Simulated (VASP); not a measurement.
# NbVO2 (R-3m) in VASP: single point with PBE

Aim: the single point of NbVO2 with PBE.

All numbers are computed with VASP 6.6.1; they aren't measurements. Logs are shortened: lines on timing, memory, paths and dates and some standing lists are left out, and cuts for length are marked.

### 1 The structure

Symmetry: R-3m, No. 166, trigonal system. Conventional cell: a = 2.935 Å, b = 2.935 Å, c = 14.379 Å, α = 90.00°, β = 90.00°, γ = 120.00°. Around Nb (site symmetry -3m) lie 6 O at 2.08 Å. V (site symmetry -3m) is surrounded by 6 O at 2.08 Å. Around O (site symmetry 3m) lie 3 Nb at 2.08 Å and 3 V at 2.08 Å.

The cell comes from a database or a generator and needn't be the stable form of this composition.

### 2 Single point, PBE, collinear spin, typed start

File INCAR:

```
ALGO = Normal ; EDIFF = 1E-7
ENCUT = 520 ; GGA = PE
ISIF = 2 ; ISMEAR = 0
ISPIN = 2 ; LASPH = True
LCHARG = False ; LMAXMIX = 4
LORBIT = 11 ; LREAL = False
LWAVE = False ; MAGMOM = 0 2 0 0
NBANDS = 31 ; NELM = 150
PREC = Accurate ; SIGMA = 0.1
```

File KPOINTS:

```
k-points
0
Gamma
  9 9 9
```

File POSCAR:

```
NbVO2
1.0
    1.4675251616      0.8472760471      4.7929171074
   -1.4675251616      0.8472760471      4.7929171074
    0.0000000000     -1.6945520942      4.7929171074
Nb V O
1 1 2
Direct
    0.5000000000      0.5000000000      0.5000000000
    0.0000000000      0.0000000000      0.0000000000
    0.2500000000      0.2500000000      0.2500000000
    0.7500000000      0.7500000000      0.7500000000
```

Potentials or basis: VASP PAW PBE potentials, release 64 (Nb_sv, V_sv, O).

The run is started by

```
$ cat potpaw_PBE.64/Nb_sv/POTCAR potpaw_PBE.64/V_sv/POTCAR potpaw_PBE.64/O/POTCAR > POTCAR
$ mpirun -np 1 vasp_std > vasp.out
```

OUTCAR:

```text
EDIFF = 1E-7
   ENCUT = 520
   GGA = PE
   ISIF = 2
   ISMEAR = 0
   ISPIN = 2
   LASPH = True
   LORBIT = 11
   LREAL = False
   NELM = 150
   PREC = Accurate

 ion  position               nearest neighbor table
   1  0.500  0.500  0.500-   3 2.08   3 2.08   4 2.08   4 2.08   3 2.08   4 2.08   2 2.94   2 2.94
                             2 2.94   2 2.94   2 2.94   2 2.94
   2  0.000  0.000  0.000-   4 2.08   4 2.08   3 2.08   3 2.08   4 2.08   3 2.08   1 2.94   1 2.94
                             1 2.94   1 2.94   1 2.94   1 2.94
   3  0.250  0.250  0.250-   2 2.08   2 2.08   1 2.08   1 2.08   2 2.08   1 2.08
   4  0.750  0.750  0.750-   1 2.08   1 2.08   2 2.08   2 2.08   1 2.08   2 2.08

  LATTYP: Found a trigonal (rhomboedric) cell.
 ALAT       =     5.0836562825
 COS(alpha) =     0.8333333333

  Lattice vectors:

 A1 = (   1.4675251616,   0.8472760471,   4.7929171074)
 A2 = (  -1.4675251616,   0.8472760471,   4.7929171074)
 A3 = (   0.0000000000,  -1.6945520942,   4.7929171074)

Analysis of symmetry for initial positions (statically):
=====================================================================
 Subroutine PRICEL returns:
 Original cell was already a primitive cell.

 Routine SETGRP: Setting up the symmetry group for a
 trigonal (rhombohedral) supercell.

 Subroutine GETGRP returns: Found 12 space group operations
 (whereof 12 operations were pure point group operations)
 out of a pool of 12 trial point group operations.

The static configuration has the point symmetry D_3d.

Analysis of symmetry for dynamics (positions and initial velocities):
=====================================================================
 Subroutine PRICEL returns:
 Original cell was already a primitive cell.

 Routine SETGRP: Setting up the symmetry group for a
 trigonal (rhombohedral) supercell.

 Subroutine GETGRP returns: Found 12 space group operations
 (whereof 12 operations were pure point group operations)
 out of a pool of 12 trial point group operations.

The dynamic configuration has the point symmetry D_3d.

Analysis of structural, dynamic, and magnetic symmetry:
=====================================================================
 Subroutine PRICEL returns:
 Original cell was already a primitive cell.

 Routine SETGRP: Setting up the symmetry group for a
 trigonal (rhombohedral) supercell.

 Subroutine GETGRP returns: Found 12 space group operations
 (whereof 12 operations were pure point group operations)
 out of a pool of 12 trial point group operations.

The overall configuration has the point symmetry D_3d.

 Subroutine INISYM returns: Found 12 space group operations
 (whereof 12 operations are pure point group operations),
 and found     1 'primitive' translations

----------------------------------------------------------------------------------------

                                     Primitive cell

  volume of cell :      35.7570

  direct lattice vectors                    reciprocal lattice vectors
     1.467525162  0.847276047  4.792917107     0.340709661  0.196708814  0.069547068
    -1.467525162  0.847276047  4.792917107    -0.340709661  0.196708814  0.069547068
     0.000000000 -1.694552094  4.792917107     0.000000000 -0.393417629  0.069547068

  length of vectors
     5.083656282  5.083656282  5.083656282     0.399517491  0.399517491  0.399517491

  position of ions in fractional coordinates (direct lattice)
     0.500000000  0.500000000  0.500000000
     0.000000000  0.000000000  0.000000000
     0.250000000  0.250000000  0.250000000
     0.750000000  0.750000000  0.750000000

  ion indices of the primitive-cell ions
   primitive index   ion index
                 1           1
                 2           2
                 3           3
                 4           4

----------------------------------------------------------------------------------------

 KPOINTS: k-points

Automatic generation of k-mesh.
 Grid dimensions read from file:
 generate k-points for:    9    9    9

 Generating k-lattice:

  Cartesian coordinates                     Fractional coordinates (reciprocal lattice)
     0.037856629  0.021856535  0.007727452     0.111111111  0.000000000 -0.000000000
    -0.037856629  0.021856535  0.007727452     0.000000000  0.111111111 -0.000000000
     0.000000000 -0.043713070  0.007727452    -0.000000000 -0.000000000  0.111111111

  Length of vectors
     0.044390832  0.044390832  0.044390832

  Shift w.r.t. Gamma in fractional coordinates (k-lattice)
     0.000000000  0.000000000  0.000000000

 Subroutine IBZKPT returns following result:
 ===========================================

 Found     85 irreducible k-points:

 Following reciprocal coordinates:
            Coordinates               Weight
  0.000000  0.000000  0.000000      1.000000
  0.111111  0.000000 -0.000000      6.000000
  0.222222  0.000000 -0.000000      6.000000
  0.333333  0.000000 -0.000000      6.000000
  0.444444  0.000000 -0.000000      6.000000
  0.111111  0.111111 -0.000000      6.000000
[... 16 lines left out ...]
 -0.333333  0.333333  0.000000      6.000000
  0.444444  0.444444 -0.000000      6.000000
 [... further k-points ...]
   k-points           NKPTS =     85   k-points in BZ     NKDIM =     85   number of bands    NBANDS=     31
   number of dos      NEDOS =    301   number of ions     NIONS =      4
   total plane-waves  NPLWV =  64000
   dimension x,y,z NGX =    40 NGY =   40 NGZ =   40
   dimension x,y,z NGXF=    80 NGYF=   80 NGZF=   80
   ions per type =               1   1   2
   NGX,Y,Z   is equivalent  to a cutoff of  13.08, 13.08, 13.08 a.u.
   NGXF,Y,Z  is equivalent  to a cutoff of  26.16, 26.16, 26.16 a.u.
 SYSTEM =  unknown system
   PREC   = accura    normal or accurate (medium, high low for compatibility)
   ISTART =      0    job   : 0-new  1-cont  2-samecut
   ICHARG =      2    charge: 1-file 2-atom 10-const
   ISPIN  =      2    spin polarized calculation?
   LNONCOLLINEAR =      F non collinear calculations
   LSORBIT =      F    spin-orbit coupling
   LASPH  =      T    aspherical Exc in radial PAW
   ENCUT  =  520.0 eV  38.22 Ry    6.18 a.u.   9.45  9.45  9.45*2*pi/ulx,y,z
   NELM   =    150;   NELMIN=  2; NELMDL= -5     # of ELM steps
   EDIFF  = 0.1E-06   stopping-criterion for ELM
   LREAL  =      F    real-space projection
   EDIFFG = 0.1E-05   stopping-criterion for IOM
   NSW    =      0    number of steps for IOM
   IBRION =     -1    ionic relax: 0-MD 1-quasi-New 2-CG
   NFREE  =      0    steps in history (QN), initial steepest desc. (CG)
   ISIF   =      2    stress and relaxation
   ISYM   =      2    0-nonsym 1-usesym 2-fastsym
   POTIM  = 0.5000    time-step for ionic-motion
   TEBEG  =    0.0;   TEEND  =   0.0 temperature during run
   PSTRESS=    0.0 pullay stress
   NELECT =      38.0000    total number of electrons
   NUPDOWN=      -1.0000    fix difference up-down
   EMIN   =  10.00;   EMAX   =-10.00  energy-range for DOS
   EFERMI =   0.00;   METHOD = LEGACY
   ISMEAR =     0;   SIGMA  =   0.10  broadening in eV -4-tet -1-fermi 0-gaus
   EFERMI_NEDOS =   21; number of points for ismear=-14 and -15
   IALGO  =     38    algorithm
   IMIX   =      4    mixing-type and parameters
     AMIX     =   0.40;   BMIX     =  1.00
     AMIX_MAG =   1.60;   BMIX_MAG =  1.00
  volume/ion in A,a.u.               =       8.94        60.33
  Fermi-wavevector in a.u.,A,eV,Ry     =   1.670637  3.157047 37.974250  2.791029
  Thomas-Fermi vector in A             =   2.756100
   LORBIT       =     11    0 simple, 1 ext, 2 COOP (PROOUT), +10 PAW based schemes
   GGA     = PE    functional components
   LHFCALC =     F    Hartree Fock is set to
   AEXX    =    0.0000 exact exchange contribution
   IVDW    =     0    specifies the selected vdW correction
   LEPSILON=     F    determine dielectric tensor
   LRPA    =     F    only Hartree local field effects (RPA)
 spin polarized calculation
 Gauss-broadening in eV      SIGMA  =   0.10
  energy-cutoff  :      520.00
  volume of cell :       35.76
 maximum number of plane-waves:      1007
 NGX is ok and might be reduce to    40
   NGX = 19   NGY = 19   NGZ = 19

 number of electron      37.9999999 magnetization       1.3539446

 Free energy of the ion-electron system (eV)
  ---------------------------------------------------
  ext. energy  EPLUGINS =         0.00000000
  ---------------------------------------------------
  free energy    TOTEN  =       -33.66419102 eV

  energy without entropy =      -33.64429915  energy(sigma->0) =      -33.65424509

 E-fermi :  14.8682     XC(G=0): -13.8451

 val. band max:       14.8678821736   @ k =  -0.2222   0.2222   0.1111
 cond. band min:      14.8699370316   @ k =  -0.1111   0.3333   0.1111
 fundamental gap:      0.0020548580
 Fermi energy:        14.8681904984

 spin component 1

 k-point     1 :       0.0000    0.0000    0.0000
  band No.  band energies     occupation
      1     -50.7593      1.00000
      2     -41.6217      1.00000
      3     -24.8398      1.00000
      4     -24.5196      1.00000
      5     -24.5196      1.00000
      6     -18.2048      1.00000
[... 805 lines left out ...]
     30      26.9831      0.00000
     31      28.5533      0.00000

 [... further k-points ...]

 spin component 2

 k-point     1 :       0.0000    0.0000    0.0000
  band No.  band energies     occupation
      1     -49.4247      1.00000
      2     -41.6826      1.00000
      3     -23.5763      1.00000
      4     -23.1887      1.00000
      5     -23.1887      1.00000
      6     -18.2579      1.00000
[... 805 lines left out ...]
     30      27.1847      0.00000
     31      28.7351      0.00000

 [... further k-points ...]

------------------------ aborting loop because EDIFF is reached ----------------------------------------

  FORCE on cell =-STRESS in cart. coord.  units (eV):
  Direction    XX          YY          ZZ          XY          YZ          ZX
  --------------------------------------------------------------------------------------
  -------------------------------------------------------------------------------------
  Total       11.6494060     11.6494060     10.0493915      0.0000000     -0.0000000      0.0000000
  in kB      521.9786161    521.9786162    450.2862602      0.0000000     -0.0000000      0.0000000
  external PRESSURE =     498.0811642 kB  Pullay stress =       0.0000000 kB

 VOLUME and BASIS-vectors are now :
 -----------------------------------------------------------------------------
  energy-cutoff  :      520.00
  volume of cell :       35.76
      direct lattice vectors                 reciprocal lattice vectors
     1.467525162  0.847276047  4.792917107     0.340709661  0.196708814  0.069547068
    -1.467525162  0.847276047  4.792917107    -0.340709661  0.196708814  0.069547068
     0.000000000 -1.694552094  4.792917107     0.000000000 -0.393417629  0.069547068

 POSITION                                       TOTAL-FORCE (eV/Angst)
 -----------------------------------------------------------------------------------
      0.00000      0.00000      7.18938         0.000000     -0.000000     -0.000000
      0.00000      0.00000      0.00000        -0.000000      0.000000     -0.000000
      0.00000      0.00000      3.59469        -0.000000      0.000000      2.920354
      0.00000      0.00000     10.78406        -0.000000     -0.000000     -2.920354
 -----------------------------------------------------------------------------------
    total drift:                                0.000000      0.000000      0.000000

  FREE ENERGIE OF THE ION-ELECTRON SYSTEM (eV)
  ---------------------------------------------------
  free  energy   TOTEN  =       -33.6641910217 eV

  energy  without entropy=      -33.6442991486  energy(sigma->0) =      -33.65424509

 total charge

# of ion       s       p       d       tot
------------------------------------------
    1        2.144   6.062   2.724  10.930
    2        2.177   6.184   3.341  11.702
    3        1.552   3.593   0.000   5.145
    4        1.552   3.593   0.000   5.145
--------------------------------------------------
tot          7.425  19.432   6.066  32.923

 magnetization (x)

# of ion       s       p       d       tot
------------------------------------------
    1       -0.001  -0.002  -0.095  -0.098
    2        0.008   0.008   1.331   1.346
    3       -0.000   0.021   0.000   0.021
    4       -0.000   0.021   0.000   0.021
--------------------------------------------------
tot          0.006   0.048   1.236   1.290
```

It took 7.8 min on 1 thread of Intel Xeon Platinum 8488C (Sapphire Rapids), shared host; peak memory 0.39 GiB.

Results:

* Free energy: -33.6642 eV
* Pressure: 49.8 GPa
* Largest force: 2.920 eV/Å
* Band gap on the k mesh: none (metal or under the smearing width)
* Net moment: 1.35 μB per cell
* Site moments: Nb -0.10; V +1.35; O +0.02 μB
* Valence electrons inside the program's atomic spheres: Nb 10.93; V 11.70; O 5.14

Forces in eV/Å, atoms in the order of the input:
```
Nb   0.000  0.000  0.000
V    0.000  0.000  0.000
O    0.000  0.000  2.920
O    0.000  0.000 -2.920
```

Stress tensor (GPa, compression positive):
```
52.20  0.00  0.00
 0.00 52.20  0.00
 0.00  0.00 45.03
```

Levels at points of the mesh, in eV from the Fermi level:
Spin up:
| k point | band 16 | band 17 | band 18 | band 19 | band 20 | band 21 | band 22 | band 23 | band 24 | band 25 |
| --- | --- | --- | --- | --- | --- | --- | --- | --- | --- | --- |
| (0.00, 0.00, 0.00) | -6.61 | -2.42 | -2.41 | -2.41 | -0.59 | -0.59 | 0.15 | 0.56 | 0.56 | 0.97 |
Spin down:
| k point | band 15 | band 16 | band 17 | band 18 | band 19 | band 20 | band 21 | band 22 |
| --- | --- | --- | --- | --- | --- | --- | --- | --- |
| (0.00, 0.00, 0.00) | -6.56 | -6.56 | -1.83 | -1.83 | -1.77 | -0.10 | -0.10 | 0.63 |

Caveat: the pressure on the cell as given is tens of GPa; semilocal functionals often make such compounds metallic where correlation or magnetic order opens a gap, which also shifts bond lengths; forces of over 1 eV/Å show positions far from the minimum, so gaps and moduli don't describe the material at rest. With open d or f shells a metallic result of PBE can be an artefact of self-interaction; +U or a hybrid may open a gap.
